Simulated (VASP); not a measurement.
An input for the unnamed code (written as the equivalent of a VASP run, and not itself run):

Unnamed-code input:
```yaml
crystal:
  lattice:
    - [2.0420443, -3.5369240, 0.0000000]
    - [2.0420443, 3.5369240, 0.0000000]
    - [0.0000000, 0.0000000, 5.3828962]
  atoms:
    - { symbol: Te, position: [0.3333330, 0.6666670, 0.2532537] }
    - { symbol: Te, position: [0.6666670, 0.3333330, 0.7374576] }
    - { symbol: Pt, position: [1.0000000, 0.0000000, 0.0000000] }
kpoints:
  mp_grid: { grid: [8, 8, 6] }
hamiltonian:
  xc: pbe
  pseudopotentials: { kind: paw }
scf:
  occupations: { method: methfessel_paxton, width: 0.1 }
  max_iter: 100
output: { forces: true, stress: true, eigenvalues: true }
```

Problem. Write the VASP files for the same calculation (PBE).

Solution. This is not unique; one that fits is 
INCAR:
```
! general
SYSTEM  = PtTe2
PREC    = Accurate
ENCUT   = 480   ! plane-wave cut-off (eV)
LREAL   = .FALSE.   ! projection in real space or not
LASPH   = .TRUE.

! electronic loop
EDIFF   = 1E-7
NELM    = 100
ALGO    = Normal   ! blocked Davidson
LMAXMIX = 6   ! l cut-off of mixed one-centre charges

! smearing
ISMEAR  = 1   ! Methfessel-Paxton
SIGMA   = 0.1   ! width (eV)

! functional
GGA     = PE   ! PBE

! ions
ISIF    = 2

! output
LWAVE   = .FALSE.
LCHARG  = .FALSE.
```

**KPOINTS**
```
kpoints
0
Gamma
  8 8 6
0 0 0
```

**POSCAR**
```
PtTe2
1
    2.0420442713    -3.5369240368    -0.0000000000
    2.0420442713     3.5369240368     0.0000000000
   -0.0000000000     0.0000000000     5.3828961505
Te Pt
2 1
Direct
  0.3333330000   0.6666670000   0.2532536972
  0.6666670000   0.3333330000   0.7374576228
  1.0000000000   0.0000000000   0.0000000000
```

POTCAR, in this order: Te Pt (PBE.64 set). Program: vasp_std.

The two are equivalent in intent, not identical: each code has its own PAW files, so the cut-off isn't converted (ENCUT is set for VASP's; basis.ecutwfc is left out, and the unnamed code then takes the one that its files recommend); the unnamed code stops its SCF on the density residual and VASP on the energy change (EDIFF).

The compound is PtTe2 in the 1T layered structure. This cell was strained or had an atom moved on purpose.
